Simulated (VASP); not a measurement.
A convergence study with VASP on InSb (zinc blende): a few settings are varied, all else stays as given below, so the limit is that of these other settings. The cell's lengths are 1 % over those of the tabulated start and one atom is moved, so it is off equilibrium.

```xyz
2
Lattice="0.0000 3.2724 3.2724 3.2724 0.0000 3.2724 3.2724 3.2724 0.0000" Properties=species:S:1:pos:R:3 pbc="T T T"
In     0.0000     0.0000     0.0000
Sb     1.6968     1.6362     1.6362
```

The numbers are results of PBEsol GGA, VASP's PBE PAW potentials (set 64) (plane waves; VASP), not measurements. The last row used: LREAL = Auto, 600 eV cut-off, 6×6×6 Γ-centred mesh, Gaussian smearing of 0.050 eV, potentials In_d Sb.

| setting | E (eV/atom) | pressure (GPa) | plane waves |
|---|---|---|---|
| ENCUT = 300, LREAL = .FALSE., PREC = Normal | -3.8326 | -0.54 | 869 |
| ENCUT = 400, LREAL = .FALSE., PREC = Normal | -3.8327 | -0.37 | 1303 |
| ENCUT = 500, LREAL = .FALSE., PREC = Normal | -3.8328 | -0.36 | 1807 |
| ENCUT = 600, LREAL = .FALSE., PREC = Normal | -3.8329 | -0.34 | 2362 |
| ENCUT = 500, LREAL = .FALSE., PREC = Accurate | -3.8328 | -0.36 | 1807 |
| ENCUT = 600, LREAL = .FALSE., PREC = Accurate | -3.8329 | -0.34 | 2362 |
| ENCUT = 300, LREAL = Auto, PREC = Normal | [?] | [?] | 869 |
| ENCUT = 400, LREAL = Auto, PREC = Normal | -3.8331 | -0.41 | 1303 |
| ENCUT = 500, LREAL = Auto, PREC = Normal | -3.8354 | -0.29 | 1807 |
| ENCUT = 600, LREAL = Auto, PREC = Normal | -3.8345 | -0.22 | 2362 |
| ENCUT = 300, LREAL = Auto, PREC = Accurate | -3.8329 | [?] | 869 |
| ENCUT = 400, LREAL = Auto, PREC = Accurate | -3.8328 | -0.36 | 1303 |
| ENCUT = 500, LREAL = Auto, PREC = Accurate | -3.8331 | -0.30 | 1807 |
| ENCUT = 600, LREAL = Auto, PREC = Accurate | -3.8339 | -0.24 | 2362 |

### Question
Fill in the missing entries.

### Answer

- ENCUT = 300, LREAL = Auto, PREC = Accurate, pressure (GPa): -0.55
- ENCUT = 300, LREAL = Auto, PREC = Normal, E (eV/atom): -3.8313
- ENCUT = 300, LREAL = Auto, PREC = Normal, pressure (GPa): -0.58

Left out are rungs that failed or repeat a setting and relaxations that didn't move; long series are thinned to 24 rows.

The compound is InSb in the zinc blende structure. The cell was not relaxed at this level, it is distorted from the ideal structure.
